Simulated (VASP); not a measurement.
# B4C in VASP: single point with r2SCAN

Aim: the single point of B4C with r2SCAN.

All numbers are computed with VASP 6.6.1; they aren't measurements. Logs are shortened: lines on timing, memory, paths and dates and some standing lists are left out, and cuts for length are marked.

### Step 1. The cell of the first run

The cell holds an amorphous packing of atoms, 15 atoms: a = 4.904 Å, b = 5.571 Å, c = 4.736 Å, α = 104.67°, β = 86.05°, γ = 85.63°.

### Step 2. Single point, r2SCAN

File POSCAR:

```
B4C
1.0
    4.8590480000      0.4245280000      0.5083320000
   -0.0246790000      5.5626830000     -0.3120040000
   -0.0736940000     -0.9415000000      4.6408380000
B C
12 3
Direct
    0.5004910000      0.8605130000      0.7082350000
    0.8045840000      0.5743630000      0.5592130000
    0.8088590000      0.9429170000      0.4145360000
    0.1383050000      0.1862520000      0.1987740000
    0.2241160000      0.4327800000      0.9549990000
    0.4966490000      0.9589060000      0.1575580000
    0.4084410000      0.2365320000      0.5457830000
    0.7176350000      0.2670840000      0.2458670000
    0.9900850000      0.2541740000      0.6326140000
    0.8493070000      0.0104100000      0.8573070000
    0.2168120000      0.5505480000      0.4179900000
    0.1675360000      0.8032660000      0.9659650000
    0.2078980000      0.9211510000      0.4604260000
    0.6335560000      0.3658150000      0.8801760000
    0.7958540000      0.6803320000      0.0002360000
```

File INCAR.step1:

```
PREC = Accurate
ENCUT = 520
ISMEAR = -1
SIGMA = 0.1
LREAL = Auto
LASPH = True
NELM = 100
NBANDS = 37
GGA = PE
ALGO = Normal
EDIFF = 1E-4
LWAVE = True
LCHARG = False
```

File INCAR.step2:

```
PREC = Accurate
ENCUT = 520
EDIFF = 1E-6
ISMEAR = -1
SIGMA = 0.1
LREAL = Auto
LASPH = True
NELM = 100
ALGO = Normal
ISIF = 2
LWAVE = False
LCHARG = False
METAGGA = R2SCAN
LMIXTAU = True
NBANDS = 37
ISTART = 1
```

File KPOINTS:

```
regular mesh
0
Gamma
  4 4 4
```

Potentials or basis: VASP PAW PBE potentials, release 64 (B, C).

Run with:

```bash
cat potpaw_PBE.64/B/POTCAR potpaw_PBE.64/C/POTCAR > POTCAR
cp INCAR.step1 INCAR
mpirun -np 1 vasp_std > vasp.out
cp INCAR.step2 INCAR
mpirun -np 1 vasp_std > vasp.out
```

OUTCAR:

```text
PREC = Accurate
   ENCUT = 520
   EDIFF = 1E-6
   ISMEAR = -1
   LREAL = Auto
   LASPH = True
   NELM = 100
   ISIF = 2
   METAGGA = R2SCAN
   ISTART = 1

 ion  position               nearest neighbor table
   1  0.500  0.861  0.708-  13 1.98   2 2.05  10 2.05   6 2.06  12 2.06   3 2.14
   2  0.805  0.574  0.559-  15 2.02   1 2.05   8 2.06   9 2.06  11 2.07
   3  0.809  0.943  0.415-  13 1.98   6 2.03  10 2.06   9 2.08   1 2.14
   4  0.138  0.186  0.199-   6 2.05   5 2.05   9 2.06   8 2.06  11 2.11  12 2.13   7 2.16
   5  0.224  0.433  0.955-  14 2.00  12 2.05   4 2.05   9 2.07   7 2.07  11 2.12
   6  0.497  0.959  0.158-  13 2.01  15 2.01   3 2.03  12 2.05   4 2.05   1 2.06   8 2.07   7 2.08

   7  0.408  0.237  0.546-  14 2.01  13 2.04   8 2.05   9 2.05   5 2.07   6 2.08   4 2.16  11 2.16

   8  0.718  0.267  0.246-  14 2.00   7 2.05  10 2.05   2 2.06   4 2.06   6 2.07
   9  0.990  0.254  0.633-  14 2.00  13 2.01   7 2.05  10 2.06   2 2.06   4 2.06   5 2.07   3 2.08

  10  0.849  0.010  0.857-  12 2.04   1 2.05   8 2.05   9 2.06   3 2.06
  11  0.217  0.551  0.418-  13 2.02   2 2.07   4 2.11   5 2.12   7 2.16
  12  0.168  0.803  0.966-  15 2.01  10 2.04   5 2.05   6 2.05   1 2.06   4 2.13
  13  0.208  0.921  0.460-   1 1.98   3 1.98   6 2.01   9 2.01  11 2.02   7 2.04
  14  0.634  0.366  0.880-  15 1.95   9 2.00   5 2.00   8 2.00   7 2.01
  15  0.796  0.680  0.000-  14 1.95  12 2.01   6 2.01   2 2.02

  LATTYP: Found a triclinic cell.
 ALAT       =     5.5714807464
 B/A-ratio  =     1.7201584148
 C/A-ratio  =     2.3383247682
 COS(alpha) =     0.0004988915
 COS(beta)  =     0.6424615024
 COS(gamma) =     0.7455185995

  Lattice vectors:

 A1 = (   0.0246790000,  -5.5626830000,   0.3120040000)
 A2 = (  -4.9080630000,  -6.9287110000,   4.4445100000)
 A3 = (   5.0557940000,  -8.8178380000,  -8.1493360000)

Analysis of symmetry for initial positions (statically):
=====================================================================
 Subroutine PRICEL returns:
 Original cell was already a primitive cell.

 Routine SETGRP: Setting up the symmetry group for a
 triclinic supercell.

 Subroutine GETGRP returns: Found  1 space group operations
 (whereof  1 operations were pure point group operations)
 out of a pool of  2 trial point group operations.

The static configuration has the point symmetry C_1 .

Analysis of symmetry for dynamics (positions and initial velocities):
=====================================================================
 Subroutine PRICEL returns:
 Original cell was already a primitive cell.

 Routine SETGRP: Setting up the symmetry group for a
 triclinic supercell.

[... 148 lines left out ...]
   IMIX   =      4    mixing-type and parameters
     AMIX     =   0.40;   BMIX     =  1.00
     AMIX_MAG =   1.60;   BMIX_MAG =  1.00
  volume/ion in A,a.u.               =       8.29        55.92
  Fermi-wavevector in a.u.,A,eV,Ry     =   1.192184  2.252900 19.337984  1.421302
  Thomas-Fermi vector in A             =   2.328228
   LORBIT       =      0    0 simple, 1 ext, 2 COOP (PROOUT), +10 PAW based schemes
   METAGGA = R2SCAN    functional components
   LHFCALC =     F    Hartree Fock is set to
   AEXX    =    0.0000 exact exchange contribution
   IVDW    =     0    specifies the selected vdW correction
   LEPSILON=     F    determine dielectric tensor
   LRPA    =     F    only Hartree local field effects (RPA)
 non-spin polarized calculation
  energy-cutoff  :      520.00
  volume of cell :      124.29
 maximum number of plane-waves:      3360
   NGX = 19   NGY = 21   NGZ = 17

 number of electron      48.0000000 magnetization

 Free energy of the ion-electron system (eV)
  ---------------------------------------------------
  ext. energy  EPLUGINS =         0.00000000
  ---------------------------------------------------
  free energy    TOTEN  =       -89.11445662 eV

  energy without entropy =      -88.98720533  energy(sigma->0) =      -89.05083098

 E-fermi :   6.2381     XC(G=0): -12.3500

 val. band max:        6.2324327910   @ k =   0.5000   0.0000   0.0000
 cond. band min:       6.2412618803   @ k =   0.2500   0.0000   0.0000
 fundamental gap:      0.0088290893
 Fermi energy:         6.2381463372

 k-point     1 :       0.0000    0.0000    0.0000
  band No.  band energies     occupation
      1     -11.0397      2.00000
      2      -7.8698      2.00000
      3      -6.7427      2.00000
      4      -5.2443      2.00000
      5      -4.7532      2.00000
      6      -4.6795      2.00000
[... 925 lines left out ...]
     35      10.3291      0.00000
     36      10.6363      0.00000

 [... further k-points ...]

 [bands above 36 left out]

------------------------ aborting loop because EDIFF is reached ----------------------------------------

  FORCE on cell =-STRESS in cart. coord.  units (eV):
  Direction    XX          YY          ZZ          XY          YZ          ZX
  --------------------------------------------------------------------------------------
  -------------------------------------------------------------------------------------
  Total      -36.0396152    -27.0993760    -28.5400355     -1.8621766     -4.0995197     -3.2412315
  in kB     -464.5735043   -349.3281490   -367.8991644    -24.0046373    -52.8454099    -41.7815302
  external PRESSURE =    -393.9336059 kB  Pullay stress =       0.0000000 kB

 VOLUME and BASIS-vectors are now :
 -----------------------------------------------------------------------------
  energy-cutoff  :      520.00
  volume of cell :      124.29
      direct lattice vectors                 reciprocal lattice vectors
     4.859048000  0.424528000  0.508332000     0.205340356  0.001106477  0.003485168
    -0.024679000  5.562683000 -0.312004000    -0.019701985  0.181732322  0.036555696
    -0.073694000 -0.941500000  4.640838000    -0.023816425  0.012096685  0.217554222

 POSITION                                       TOTAL-FORCE (eV/Angst)
 -----------------------------------------------------------------------------------
      2.35848      4.33243      3.27274         1.033676     -1.025485     -0.066522
      3.85413      3.01007      2.82501        -0.166230     -0.159324     -0.143232
      3.87647      5.19825      2.04077         0.756276     -1.189680      1.383010
      0.65279      0.90763      0.93467        -0.543034      0.874625     -0.431983
      1.00793      1.60343      4.41089         0.888264      0.000268      0.504244
      2.37797      5.39659      0.68448         0.460159      0.083908     -1.169859
      1.93858      0.97529      2.66672        -1.240605      1.279230     -0.526744
      3.46231      1.55888      1.42249         0.034502     -0.590641     -0.190987
      4.75798      1.23860      3.35985         0.375351     -0.043982      0.373984
      4.06339     -0.38869      4.40710        -0.934685      0.884103      0.754137
      1.00911      2.76103      1.87826        -1.843534     -0.508236     -0.336320
      0.72306      3.62998      4.31743        -0.235736     -0.424710     -0.046228
      0.95352      4.77884      1.95504         1.682204     -0.807648     -0.833332
      3.00459      1.47519      4.29268         0.607482      0.917981      1.491226
      3.85029      4.12211      0.19339        -0.874091      0.709590     -0.761393
 -----------------------------------------------------------------------------------
    total drift:                               -0.011339      0.001810     -0.002307

  FREE ENERGIE OF THE ION-ELECTRON SYSTEM (eV)
  ---------------------------------------------------
  free  energy   TOTEN  =       -89.1144566217 eV

  energy  without entropy=      -88.9872053324  energy(sigma->0) =      -89.05083098
```

OUTCAR.step1:

```text
PREC = Accurate
   ENCUT = 520
   ISMEAR = -1
   LREAL = Auto
   LASPH = True
[... 1216 lines left out ...]
      0.72306      3.62998      4.31743        -0.255431     -0.402026     -0.091128
      0.95352      4.77884      1.95504         1.603022     -0.881105     -0.687297
      3.00459      1.47519      4.29268         0.520293      0.856680      1.425816
      3.85029      4.12211      0.19339        -0.789331      0.574370     -0.707561
 -----------------------------------------------------------------------------------
    total drift:                               -0.007611      0.001768     -0.005365

  FREE ENERGIE OF THE ION-ELECTRON SYSTEM (eV)
  ---------------------------------------------------
  free  energy   TOTEN  =       -81.0595003202 eV

  energy  without entropy=      -80.9218459314  energy(sigma->0) =      -80.99067313
```

Wall time 14 min (1 thread of Intel Xeon 8259CL, shared host); peak memory 0.29 GiB.

Results:

```
Free energy            : -89.1145 eV
Pressure               : -39.4 GPa
Largest force          : 2.044 eV/Å
Band gap on the k mesh : zero (band 24 reaches 6.62 eV, above the bottom of band 25 at 5.86 eV)
```

Forces in eV/Å, atoms in the order of the input:
```
B    1.034 -1.025 -0.067
B   -0.166 -0.159 -0.143
B    0.756 -1.190  1.383
B   -0.543  0.875 -0.432
B    0.888  0.000  0.504
B    0.460  0.084 -1.170
B   -1.241  1.279 -0.527
B    0.035 -0.591 -0.191
B    0.375 -0.044  0.374
B   -0.935  0.884  0.754
B   -1.844 -0.508 -0.336
B   -0.236 -0.425 -0.046
C    1.682 -0.808 -0.833
C    0.607  0.918  1.491
C   -0.874  0.710 -0.761
```

Levels at points of the mesh, in eV from the Fermi level:
| k point | band 21 | band 22 | band 23 | band 24 | band 25 | band 26 | band 27 | band 28 |
| --- | --- | --- | --- | --- | --- | --- | --- | --- |
| (0.00, 0.00, 0.00) | -2.87 | -2.03 | -0.88 | -0.35 | 0.18 | 1.08 | 1.22 | 2.01 |
| (0.50, 0.00, 0.00) | -1.23 | -0.64 | -0.13 | -0.01 | 0.42 | 0.60 | 1.29 | 1.45 |
| (0.00, 0.50, 0.00) | -2.36 | -2.11 | -1.46 | -0.69 | 0.03 | 0.39 | 0.71 | 1.86 |
| (0.50, 0.50, 0.00) | -2.78 | -2.12 | -1.24 | -1.11 | 0.07 | 0.75 | 1.19 | 1.71 |
| (0.00, 0.00, 0.50) | -1.03 | -0.88 | -0.45 | -0.08 | 0.43 | 0.95 | 1.64 | 1.78 |
| (0.50, 0.00, 0.50) | -1.36 | -1.01 | -0.72 | -0.11 | 0.10 | 0.51 | 0.77 | 1.19 |
| (0.00, 0.50, 0.50) | -1.51 | -1.14 | -0.45 | -0.17 | 0.35 | 0.52 | 0.90 | 1.77 |
| (0.50, 0.50, 0.50) | -1.77 | -1.49 | -0.92 | -0.80 | -0.37 | 0.36 | 0.47 | 0.87 |

Caveat: the PAW data sets were made with another functional, which shifts forces and pressure a little.
